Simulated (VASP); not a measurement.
Input:

```
ZnO
1.0
    5.30071     0.00000     0.00000
    0.00000     3.28764     0.00000
    0.00000     0.00000    29.40961
Zn O
10 10
Cartesian
  0.18297   0.00000  20.52495
  2.63650   1.64382  20.05216
  0.00339   1.64382  17.95747
  2.62159   0.00000  17.11737
  5.28970   0.00000  15.15248
  2.63934   1.64382  14.25714
  5.27194   1.64382  12.29224
  2.65375   0.00000  11.45214
  5.28685   0.00000   9.35746
  2.83333   1.64382   8.88466
  2.01971   0.00000  20.87452
  4.64044   1.64382  19.91283
  1.99590   1.64382  18.05346
  4.63824   0.00000  17.06118
  1.99806   0.00000  15.19912
  4.64842   1.64382  14.21049
  1.98789   1.64382  12.34844
  4.64626   0.00000  11.35615
  1.99009   0.00000   9.49678
  4.67007   1.64382   8.53509
```

All values below come from PBE GGA, VASP's PBE PAW potentials (set 64) (plane waves; VASP 6.6.1). Run with PREC = Normal, LREAL = Auto, 450 eV cut-off, 4×6×1 Γ-centred mesh, Gaussian smearing of 0.050 eV, potentials Zn O.

### Question
Estimate the energy per atom (σ→0), band gap (on the k-mesh) with the smallest direct gap where there is one.

### Answer

| Quantity | Value |
|---|---|
| band gap (on the k-mesh) | 0.83 eV |
| smallest direct gap (on the k-mesh) | 0.83 eV |
| energy per atom (σ→0) | -4.375 eV/atom |

The cell is a thin slab with vacuum, built from ZnO (wurtzite): (100) face.
